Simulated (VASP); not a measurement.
```yaml
crystal:
  lattice:
    - [0.00000, 2.74637, 2.74637]
    - [2.74637, 0.00000, 2.74637]
    - [2.74637, 2.74637, 0.00000]
  atoms:
    - { symbol: Cd, position: [0.96359, 0.03641, 0.03641] }
    - { symbol: F, position: [0.25000, 0.25000, 0.25000] }
    - { symbol: F, position: [0.75000, 0.75000, 0.75000] }
```

All values below come from PBE GGA, VASP's PBE PAW potentials (set 64) (plane waves; VASP). Numerical set-up: 600 eV cut-off, 6×6×6 Γ-centred mesh, Gaussian smearing of 0.050 eV, potentials Cd F.

Task: Estimate the energy per atom (σ→0), pressure, largest force.

Result: 
```json
{
  "energy per atom (σ→0)": "-3.609 eV/atom",
  "pressure": "1.62 GPa",
  "largest_force": "0.841 eV/Å"
}
```

Total energies compare only between runs with the same potentials, cut-off and functional.

The compound is CdF2 in the fluorite structure. This cell was strained or had an atom moved on purpose.
